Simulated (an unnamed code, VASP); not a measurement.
# Two plane-wave programs on Sr3TiS

```xyz
5
Lattice="5.1510 0.0000 0.0000 0.0000 5.1510 0.0000 0.0000 0.0000 5.1510" Properties=species:S:1:pos:R:3 pbc="T T T"
Ti    2.5755    2.5755    2.5755
Sr    2.5755    0.0000    0.0000
Sr    0.0000    2.5755    0.0000
Sr    0.0000    0.0000    2.5755
S     0.0000    0.0000    0.0000
```

The cell was built by a generator and needn't be a form met in nature.

Alike in both runs: task single point; functional PBE; k mesh 4 × 4 × 4; no spin polarisation.

|  | VASP | unnamed code |
| --- | --- | --- |
| version | VASP 6.6.1 | unnamed code |
| potentials or method | VASP PAW PBE potentials, release 64 (Ti_sv, Sr_sv, S) | PAW plane waves |
| plane-wave cutoff (eV) | 520 | 420 |
| occupations | fermi-dirac, width 0.1 eV | fermi-dirac |
| valence electrons in the cell | 48 | 48 |

The unnamed code gave:

```
gap on the k mesh at the Fermi level (eV) : none
pressure (GPa)                            : 17.5
```

Question: What did VASP give for the same quantities?

Answer: gap on the k mesh at the Fermi level (eV): none; pressure (GPa): 17.8.

A gap of «none» marks a metal or a gap that the smearing closes.

Caveats: so large a pressure means that the cell lies far from this level's equilibrium, or that cutoff or potentials fall short (VASP).
